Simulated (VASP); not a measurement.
Computed with PBE GGA, VASP's PBE PAW potentials (set 64) (plane waves; VASP).

VASP ran on this input.

File POSCAR:
```
TiC
2.1671080
 -0.0099999984   0.9999998451   0.9999998451
  0.9899998467   0.0000000000   0.9899998467
  0.9999998451   0.9999998451  -0.0099999984
Ti C
1 1
Cartesian
  0.0000000000   0.0000000000   0.0000000000
  0.9899998467   0.9999998451   0.9899998467
```

**KPOINTS**
```
Automatic mesh
0
gamma
14 14 14
```

**INCAR**
```
! general
SYSTEM   =  TiC
PREC     =  Accurate
ENCUT    =  600
LREAL    =  F
LASPH    =  T

! electronic loop
EDIFF    =  1E-7
NELM     =  100
ALGO     =  Normal
LMAXMIX  =  4

! smearing
ISMEAR   =  1
SIGMA    =  0.1

! functional
GGA      =  PE

! ions
ISIF     =  2

! output
LWAVE    =  F
LCHARG   =  F
```

POTCAR, in this order: Ti_sv C (PBE.64 set). Program: vasp_std.

Output

File OUTCAR:
```
 ion  position               nearest neighbor table
   1  0.000  0.000  0.000-   2 2.17   2 2.17   2 2.17   2 2.17   2 2.17   2 2.17
   2  0.500  0.500  0.500-   1 2.17   1 2.17   1 2.17   1 2.17   1 2.17   1 2.17
  LATTYP: Found a body centered orthorhombic cell.
 ALAT       =     3.0341055195
 B/A-ratio  =     1.0202020202
 C/A-ratio  =     1.4284985478
 Subroutine PRICEL returns:
 Original cell was already a primitive cell.
 Subroutine GETGRP returns: Found  8 space group operations
The static configuration has the point symmetry D_2h.
The dynamic configuration has the point symmetry D_2h.
 Subroutine INISYM returns: Found  8 space group operations
 Subroutine IBZKPT returns following result:
 Found    428 irreducible k-points:

 Following reciprocal coordinates:
            Coordinates               Weight
  0.000000  0.000000  0.000000      1.000000
  0.071429  0.000000  0.000000      4.000000
  0.142857  0.000000  0.000000      4.000000
  0.214286  0.000000  0.000000      4.000000
  0.285714  0.000000  0.000000      4.000000
  0.357143  0.000000  0.000000      4.000000
  0.428571  0.000000  0.000000      4.000000
  0.500000  0.000000  0.000000      2.000000
 -0.000000  0.071429 -0.000000      4.000000
  0.071429  0.071429  0.000000      4.000000
  0.142857  0.071429  0.000000      8.000000
  0.214286  0.071429  0.000000      8.000000
  0.285714  0.071429  0.000000      8.000000
  0.357143  0.071429  0.000000      8.000000
  0.428571  0.071429  0.000000      8.000000
  0.500000  0.071429  0.000000      8.000000
 -0.428571  0.071429 -0.000000      8.000000
 -0.357143  0.071429 -0.000000      8.000000
 -0.285714  0.071429 -0.000000      8.000000
 -0.214286  0.071429 -0.000000      8.000000
 -0.142857  0.071429 -0.000000      8.000000
 -0.071429  0.071429 -0.000000      8.000000
 -0.000000  0.142857 -0.000000      4.000000
  0.071429  0.142857  0.000000      8.000000
  0.142857  0.142857  0.000000      4.000000
  0.214286  0.142857  0.000000      8.000000
  0.285714  0.142857  0.000000      8.000000
  0.357143  0.142857  0.000000      8.000000
  0.428571  0.142857  0.000000      8.000000
  0.500000  0.142857 -0.000000      8.000000
 -0.428571  0.142857 -0.000000      8.000000
 -0.357143  0.142857 -0.000000      8.000000
 -0.285714  0.142857 -0.000000      8.000000
 -0.214286  0.142857 -0.000000      8.000000
 -0.142857  0.142857 -0.000000      8.000000
 -0.071429  0.142857 -0.000000      8.000000
  0.000000  0.214286 -0.000000      4.000000
  0.071429  0.214286  0.000000      8.000000
  0.142857  0.214286  0.000000      8.000000
  0.214286  0.214286  0.000000      4.000000
   k-points           NKPTS =    428   k-points in BZ     NKDIM =    428   number of bands    NBANDS=     12
   number of dos      NEDOS =    301   number of ions     NIONS =      2
   total plane-waves  NPLWV =  13824
   dimension x,y,z NGX =    24 NGY =   24 NGZ =   24
   dimension x,y,z NGXF=    48 NGYF=   48 NGZF=   48
   ions per type =               1   1
   PREC   = accura    normal or accurate (medium, high low for compatibility)
   ISTART =      0    job   : 0-new  1-cont  2-samecut
   ICHARG =      2    charge: 1-file 2-atom 10-const
   ISPIN  =      1    spin polarized calculation?
   LNONCOLLINEAR =      F non collinear calculations
   LSORBIT =      F    spin-orbit coupling
   INIWAV =      1    electr: 0-lowe 1-rand  2-diag
   ENCUT  =  600.0 eV  44.10 Ry    6.64 a.u.   6.12  6.06  6.12*2*pi/ulx,y,z
   NELM   =    100;   NELMIN=  2; NELMDL= -5     # of ELM steps
   EDIFF  = 0.1E-06   stopping-criterion for ELM
   LREAL  =      F    real-space projection
...
```

File OSZICAR:
```
       N       E                     dE             d eps       ncg     rms          rms(c)
DAV:   1     0.128254334817E+03    0.12825E+03   -0.93023E+03 10280   0.177E+03
DAV:   2    -0.133492196681E+02   -0.14160E+03   -0.13508E+03 10560   0.403E+02
DAV:   3    -0.238074877341E+02   -0.10458E+02   -0.10011E+02 13764   0.102E+02
DAV:   4    -0.243053029580E+02   -0.49782E+00   -0.49701E+00 13264   0.211E+01
DAV:   5    -0.243220634994E+02   -0.16761E-01   -0.16758E-01 14100   0.346E+00    0.187E+01
DAV:   6    -0.193794602455E+02    0.49426E+01   -0.32090E+01 12236   0.705E+01    0.720E+00
DAV:   7    -0.187458910187E+02    0.63357E+00   -0.48117E+00 12548   0.283E+01    0.491E+00
DAV:   8    -0.187100793783E+02    0.35812E-01   -0.14258E-01 10912   0.505E+00    0.301E+00
DAV:   9    -0.187103637375E+02   -0.28436E-03   -0.15769E-01 11276   0.505E+00    0.832E-01
DAV:  10    -0.187069428474E+02    0.34209E-02   -0.16951E-02 14644   0.190E+00    0.578E-01
DAV:  11    -0.187054363911E+02    0.15065E-02   -0.73449E-03 11052   0.133E+00    0.115E-01
DAV:  12    -0.187054260191E+02    0.10372E-04   -0.46431E-04 11304   0.329E-01    0.367E-02
DAV:  13    -0.187054106746E+02    0.15344E-04   -0.25164E-05 15368   0.679E-02    0.120E-02
DAV:  14    -0.187054085029E+02    0.21717E-05   -0.16395E-06 11256   0.115E-02    0.237E-03
DAV:  15    -0.187054084564E+02    0.46492E-07   -0.30487E-07 12084   0.724E-03
   1 F= -.18705408E+02 E0= -.18705425E+02  d E =0.500557E-04
```

OUTCAR:
```
------------------------ aborting loop because EDIFF is reached ----------------------------------------
  FORCE on cell =-STRESS in cart. coord.  units (eV):
  Direction    XX          YY          ZZ          XY          YZ          ZX
  --------------------------------------------------------------------------------------
  Total       -0.0084473     -0.0158575     -0.0084473      0.0000000      0.0000000      0.4271863
  in kB       -0.6649698     -1.2482972     -0.6649698      0.0000000      0.0000000     33.6279108
  external PRESSURE =      -0.8594123 kB  Pullay stress =       0.0000000 kB
  volume of cell :       20.35
      direct lattice vectors                 reciprocal lattice vectors
    -0.021671077  2.167107664  2.167107664    -0.228437891  0.230722270  0.228437891
     2.145436588  0.000000000  2.145436588     0.233052798 -0.230722270  0.233052798
     2.167107664  2.167107664 -0.021671077     0.228437891  0.230722270 -0.228437891
 POSITION                                       TOTAL-FORCE (eV/Angst)
 -----------------------------------------------------------------------------------
      0.00000      0.00000      0.00000         0.000000     -0.000000     -0.000000
      2.14544      2.16711      2.14544        -0.000000      0.000000      0.000000
 -----------------------------------------------------------------------------------
    total drift:                                0.000000     -0.000000     -0.000000
  FREE ENERGIE OF THE ION-ELECTRON SYSTEM (eV)
  ---------------------------------------------------
  free  energy   TOTEN  =       -18.7054084564 eV

  energy  without entropy=      -18.7054585120  energy(sigma->0) =      -18.70542514
```
(Selected blocks of OUTCAR.)

The compound is TiC in the rock salt structure. This cell was strained or had an atom moved on purpose.
